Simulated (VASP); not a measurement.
# NdTe (Pm-3m) in VASP: single point with PBE+U

Aim: the single point of NdTe with PBE+U.

Program: VASP 6.6.1. These are calculated values, not measurements. Logs are shortened: lines on timing, memory, paths and dates and some standing lists are left out, and cuts for length are marked.

**1. The cell of the first run**

Symmetry: Pm-3m, No. 221, cubic system. The conventional cell has a = 3.778 Å, b = 3.778 Å, c = 3.778 Å, α = 90.00°, β = 90.00°, γ = 90.00°. Nd (site symmetry m-3m) has 8 Te at 3.27 Å and 6 Nd at 3.78 Å within 4.3 Å. Te (site symmetry m-3m) has 8 Nd at 3.27 Å and 6 Te at 3.78 Å within 4.3 Å.

**2. Single point, PBE+U**

INCAR

```
PREC = Accurate
ENCUT = 600
EDIFF = 1E-6
ISMEAR = 0
SIGMA = 0.05
LREAL = False
LASPH = True
NELM = 200
ALGO = Normal
ISIF = 2
LWAVE = False
LCHARG = False
LMAXMIX = 6
LDAU = True
LDAUTYPE = 2
LDAUL = 3 -1
LDAUU = 7 0
LDAUJ = 0 0
LDAUPRINT = 1
GGA = PE
NBANDS = 17
GGA_COMPAT = False
```

KPOINTS

```
Automatic mesh
0
Gamma
  5 5 5
```

POSCAR

```
NdTe
1.0
    3.7784939200      0.0000000000      0.0000000000
    0.0000000000      3.7784939200      0.0000000000
    0.0000000000      0.0000000000      3.7784939200
Nd Te
1 1
Direct
    0.0000000000      0.0000000000      0.0000000000
    0.5000000000      0.5000000000      0.5000000000
```

Potentials or basis: VASP PAW PBE potentials, release 64 (Nd, Te).

Run with:

```
$ cat potpaw_PBE.64/Nd/POTCAR potpaw_PBE.64/Te/POTCAR > POTCAR
$ mpirun -np 1 vasp_std > vasp.out
```

OUTCAR:

```text
PREC = Accurate
   ENCUT = 600
   EDIFF = 1E-6
   ISMEAR = 0
   LREAL = False
   LASPH = True
   NELM = 200
   ISIF = 2
   GGA = PE

 ion  position               nearest neighbor table
   1  0.000  0.000  0.000-   2 3.27   2 3.27   2 3.27   2 3.27   2 3.27   2 3.27   2 3.27   2 3.27

   2  0.500  0.500  0.500-   1 3.27   1 3.27   1 3.27   1 3.27   1 3.27   1 3.27   1 3.27   1 3.27

  LATTYP: Found a simple cubic cell.
 ALAT       =     3.7784939200

  Lattice vectors:

 A1 = (   3.7784939200,   0.0000000000,   0.0000000000)
 A2 = (   0.0000000000,   3.7784939200,   0.0000000000)
 A3 = (   0.0000000000,   0.0000000000,   3.7784939200)

Analysis of symmetry for initial positions (statically):
=====================================================================
 Subroutine PRICEL returns:
 Original cell was already a primitive cell.

 Routine SETGRP: Setting up the symmetry group for a
 simple cubic supercell.

 Subroutine GETGRP returns: Found 48 space group operations
 (whereof 48 operations were pure point group operations)
 out of a pool of 48 trial point group operations.

The static configuration has the point symmetry O_h .

Analysis of symmetry for dynamics (positions and initial velocities):
=====================================================================
 Subroutine PRICEL returns:
 Original cell was already a primitive cell.

 Routine SETGRP: Setting up the symmetry group for a
 simple cubic supercell.

 Subroutine GETGRP returns: Found 48 space group operations
 (whereof 48 operations were pure point group operations)
 out of a pool of 48 trial point group operations.

The dynamic configuration has the point symmetry O_h .

 Subroutine INISYM returns: Found 48 space group operations
 (whereof 48 operations are pure point group operations),
 and found     1 'primitive' translations

----------------------------------------------------------------------------------------

                                     Primitive cell

  volume of cell :      53.9456

  direct lattice vectors                    reciprocal lattice vectors
     3.778493920  0.000000000  0.000000000     0.264655712  0.000000000  0.000000000
     0.000000000  3.778493920  0.000000000     0.000000000  0.264655712  0.000000000
     0.000000000  0.000000000  3.778493920     0.000000000  0.000000000  0.264655712

  length of vectors
     3.778493920  3.778493920  3.778493920     0.264655712  0.264655712  0.264655712

  position of ions in fractional coordinates (direct lattice)
     0.000000000  0.000000000  0.000000000
     0.500000000  0.500000000  0.500000000

  ion indices of the primitive-cell ions
   primitive index   ion index
                 1           1
                 2           2

----------------------------------------------------------------------------------------

 KPOINTS: Automatic mesh

Automatic generation of k-mesh.
 Grid dimensions read from file:
 generate k-points for:    5    5    5
[... 68 lines left out ...]
     AMIX     =   0.40;   BMIX     =  1.00
     AMIX_MAG =   1.60;   BMIX_MAG =  1.00
  volume/ion in A,a.u.               =      26.97       182.02
  Fermi-wavevector in a.u.,A,eV,Ry     =   1.176069  2.222448 18.818736  1.383138
  Thomas-Fermi vector in A             =   2.312439
   LORBIT       =      0    0 simple, 1 ext, 2 COOP (PROOUT), +10 PAW based schemes
 LDA+U is selected, type is set to LDAUTYPE =  2
   angular momentum for each species LDAUL =     3   -1
   U (eV)           for each species LDAUU =   7.0  0.0
   J (eV)           for each species LDAUJ =   0.0  0.0
   GGA     = PE    functional components
   LHFCALC =     F    Hartree Fock is set to
   AEXX    =    0.0000 exact exchange contribution
   IVDW    =     0    specifies the selected vdW correction
   LEPSILON=     F    determine dielectric tensor
   LRPA    =     F    only Hartree local field effects (RPA)
 non-spin polarized calculation
 Gauss-broadening in eV      SIGMA  =   0.05
  energy-cutoff  :      600.00
  volume of cell :       53.95
 maximum number of plane-waves:      1815
 NGX is ok and might be reduce to    30
   NGX = 15   NGY = 15   NGZ = 15

atom =   1  type =  1  l = 3

 onsite density matrix

spin component  1

  0.3317 -0.0000  0.2555 -0.0000 -0.0000 -0.0000 -0.0000
 -0.0000  0.0118 -0.0000 -0.0000 -0.0000 -0.0000 -0.0000
  0.2555 -0.0000  0.1997 -0.0000 -0.0000 -0.0000  0.0000
 -0.0000 -0.0000 -0.0000  0.5296  0.0000  0.0000 -0.0000
 -0.0000 -0.0000 -0.0000  0.0000  0.1997 -0.0000 -0.2555
 -0.0000 -0.0000 -0.0000  0.0000 -0.0000  0.0018 -0.0000
 -0.0000 -0.0000  0.0000 -0.0000 -0.2555 -0.0000  0.3317

spin component  2

  0.3317 -0.0000  0.2555 -0.0000 -0.0000 -0.0000 -0.0000
 -0.0000  0.0118 -0.0000 -0.0000 -0.0000 -0.0000 -0.0000
  0.2555 -0.0000  0.1997 -0.0000 -0.0000 -0.0000  0.0000
 -0.0000 -0.0000 -0.0000  0.5296  0.0000  0.0000 -0.0000
 -0.0000 -0.0000 -0.0000  0.0000  0.1997 -0.0000 -0.2555
 -0.0000 -0.0000 -0.0000  0.0000 -0.0000  0.0018 -0.0000
 -0.0000 -0.0000  0.0000 -0.0000 -0.2555 -0.0000  0.3317

 occupancies and eigenvectors

  o =  0.0018  v =  0.0016 -0.0000 -0.0020  0.0000 -0.7897 -0.0460 -0.6117  0.0000  0.0000  0.0000  0.0000  0.0000  0.0000  0.0000      0.0000  0.0000  0.0000  0.0000  0.0000  0.0000  0.0000  0.0000  0.0000  0.0000  0.0000  0.0000  0.0000  0.0000
  o =  0.0018  v =  0.0000  0.0000  0.0000  0.0000  0.0000  0.0000  0.0000  0.0016 -0.0000 -0.0020  0.0000 -0.7897 -0.0460 -0.6117      0.0000  0.0000  0.0000  0.0000  0.0000  0.0000  0.0000  0.0000  0.0000  0.0000  0.0000  0.0000  0.0000  0.0000
  o =  0.0018  v =  0.6124 -0.0000 -0.7906 -0.0000  0.0020  0.0001  0.0016  0.0000  0.0000  0.0000  0.0000  0.0000  0.0000  0.0000      0.0000  0.0000  0.0000  0.0000  0.0000  0.0000  0.0000  0.0000  0.0000  0.0000  0.0000  0.0000  0.0000  0.0000
  o =  0.0018  v =  0.0000  0.0000  0.0000  0.0000  0.0000  0.0000  0.0000  0.6124 -0.0000 -0.7906 -0.0000  0.0020  0.0001  0.0016      0.0000  0.0000  0.0000  0.0000  0.0000  0.0000  0.0000  0.0000  0.0000  0.0000  0.0000  0.0000  0.0000  0.0000
  o =  0.0018  v =  0.0000  0.0000 -0.0000  0.0000  0.0364 -0.9989  0.0282  0.0000  0.0000  0.0000  0.0000  0.0000  0.0000  0.0000      0.0000  0.0000  0.0000  0.0000  0.0000  0.0000  0.0000  0.0000  0.0000  0.0000  0.0000  0.0000  0.0000  0.0000
  o =  0.0018  v =  0.0000  0.0000  0.0000  0.0000  0.0000  0.0000  0.0000  0.0000  0.0000 -0.0000  0.0000  0.0364 -0.9989  0.0282      0.0000  0.0000  0.0000  0.0000  0.0000  0.0000  0.0000  0.0000  0.0000  0.0000  0.0000  0.0000  0.0000  0.0000
  o =  0.0118  v =  0.0000  0.0000  0.0000  0.0000  0.0000  0.0000  0.0000 -0.0000 -1.0000  0.0000 -0.0000  0.0000  0.0000  0.0000      0.0000  0.0000  0.0000  0.0000  0.0000  0.0000  0.0000  0.0000  0.0000  0.0000  0.0000  0.0000  0.0000  0.0000
  o =  0.0118  v = -0.0000 -1.0000  0.0000 -0.0000  0.0000  0.0000  0.0000  0.0000  0.0000  0.0000  0.0000  0.0000  0.0000  0.0000      0.0000  0.0000  0.0000  0.0000  0.0000  0.0000  0.0000  0.0000  0.0000  0.0000  0.0000  0.0000  0.0000  0.0000
  o =  0.5296  v =  0.0000  0.0000  0.0000  0.0000  0.0000  0.0000  0.0000  0.0000 -0.0000  0.0000  0.9458  0.1989 -0.0000 -0.2568      0.0000  0.0000  0.0000  0.0000  0.0000  0.0000  0.0000  0.0000  0.0000  0.0000  0.0000  0.0000  0.0000  0.0000
  o =  0.5296  v =  0.0000 -0.0000  0.0000  0.9458  0.1989 -0.0000 -0.2568  0.0000  0.0000  0.0000  0.0000  0.0000  0.0000  0.0000      0.0000  0.0000  0.0000  0.0000  0.0000  0.0000  0.0000  0.0000  0.0000  0.0000  0.0000  0.0000  0.0000  0.0000
  o =  0.5296  v =  0.0000  0.0000  0.0000  0.0000  0.0000  0.0000  0.0000 -0.0000 -0.0000 -0.0000 -0.3249  0.5792  0.0000 -0.7477      0.0000  0.0000  0.0000  0.0000  0.0000  0.0000  0.0000  0.0000  0.0000  0.0000  0.0000  0.0000  0.0000  0.0000
  o =  0.5296  v = -0.0000 -0.0000 -0.0000 -0.3249  0.5792  0.0000 -0.7477  0.0000  0.0000  0.0000  0.0000  0.0000  0.0000  0.0000      0.0000  0.0000  0.0000  0.0000  0.0000  0.0000  0.0000  0.0000  0.0000  0.0000  0.0000  0.0000  0.0000  0.0000
  o =  0.5296  v =  0.7906 -0.0000  0.6124 -0.0000 -0.0000 -0.0000  0.0000  0.0000  0.0000  0.0000  0.0000  0.0000  0.0000  0.0000      0.0000  0.0000  0.0000  0.0000  0.0000  0.0000  0.0000  0.0000  0.0000  0.0000  0.0000  0.0000  0.0000  0.0000
  o =  0.5296  v =  0.0000  0.0000  0.0000  0.0000  0.0000  0.0000  0.0000  0.7906 -0.0000  0.6124 -0.0000 -0.0000 -0.0000  0.0000      0.0000  0.0000  0.0000  0.0000  0.0000  0.0000  0.0000  0.0000  0.0000  0.0000  0.0000  0.0000  0.0000  0.0000

 number of electron      20.0000016 magnetization

 Free energy of the ion-electron system (eV)
  ---------------------------------------------------
  ext. energy  EPLUGINS =         0.00000000
  ---------------------------------------------------
  free energy    TOTEN  =        -4.48116567 eV

  energy without entropy =       -4.44232644  energy(sigma->0) =       -4.46174606

 E-fermi :   7.8313     XC(G=0): -10.6398

 val. band max:        7.8264519143   @ k =   0.4000   0.4000   0.2000
 cond. band min:       7.8319791510   @ k =   0.4000   0.4000   0.4000
 fundamental gap:      0.0055272367
 Fermi energy:         7.8313423123

 k-point     1 :       0.0000    0.0000    0.0000
  band No.  band energies     occupation
      1     -29.3247      2.00000
      2     -10.4717      2.00000
      3     -10.4717      2.00000
      4     -10.4717      2.00000
      5      -4.6263      2.00000
      6       6.4890      2.00000
[... 177 lines left out ...]
      4     -10.7904      2.00000
      5      -2.8050      2.00000
      6       3.1270      2.00000
[... 9 lines left out ...]
     16      11.3747      0.00000
     17      11.3903      0.00000

------------------------ aborting loop because EDIFF is reached ----------------------------------------

  FORCE on cell =-STRESS in cart. coord.  units (eV):
  Direction    XX          YY          ZZ          XY          YZ          ZX
  --------------------------------------------------------------------------------------
  -------------------------------------------------------------------------------------
  Total        1.4772513      1.4772513      1.4772513     -0.0000000     -0.0000000      0.0000000
  in kB       43.8741575     43.8741575     43.8741575     -0.0000000     -0.0000000      0.0000000
  external PRESSURE =      43.8741575 kB  Pullay stress =       0.0000000 kB

 VOLUME and BASIS-vectors are now :
 -----------------------------------------------------------------------------
  energy-cutoff  :      600.00
  volume of cell :       53.95
      direct lattice vectors                 reciprocal lattice vectors
     3.778493920  0.000000000  0.000000000     0.264655712  0.000000000  0.000000000
     0.000000000  3.778493920  0.000000000     0.000000000  0.264655712  0.000000000
     0.000000000  0.000000000  3.778493920     0.000000000  0.000000000  0.264655712

 POSITION                                       TOTAL-FORCE (eV/Angst)
 -----------------------------------------------------------------------------------
      0.00000      0.00000      0.00000         0.000000      0.000000      0.000000
      1.88925      1.88925      1.88925         0.000000      0.000000      0.000000
 -----------------------------------------------------------------------------------
    total drift:                                0.000000     -0.000000     -0.000000

  FREE ENERGIE OF THE ION-ELECTRON SYSTEM (eV)
  ---------------------------------------------------
  free  energy   TOTEN  =        -4.4811656747 eV

  energy  without entropy=       -4.4423264401  energy(sigma->0) =       -4.46174606
```

Wall time 31 s (1 thread of Intel Xeon 8481C, shared host); peak memory 0.18 GiB.

Results:

| Property | Result |
| --- | --- |
| Free energy | -4.4812 eV |
| Pressure | 4.4 GPa |
| Band gap on the k mesh | zero (bands 10 and 11 overlap by 0.01 eV) |

Eigenvalues of the final occupation matrices:
```tsv
site	spin	trace	eigenvalues
site 1 f	1	1.61	0.00 0.00 0.00 0.01 0.53 0.53 0.53
site 1 f	2	1.61	0.00 0.00 0.00 0.01 0.53 0.53 0.53
```

Caveat: the cell stands under pressure; spin-orbit coupling is left out, which moves the levels of the heavy elements; U without spin polarisation on a metal has little footing.
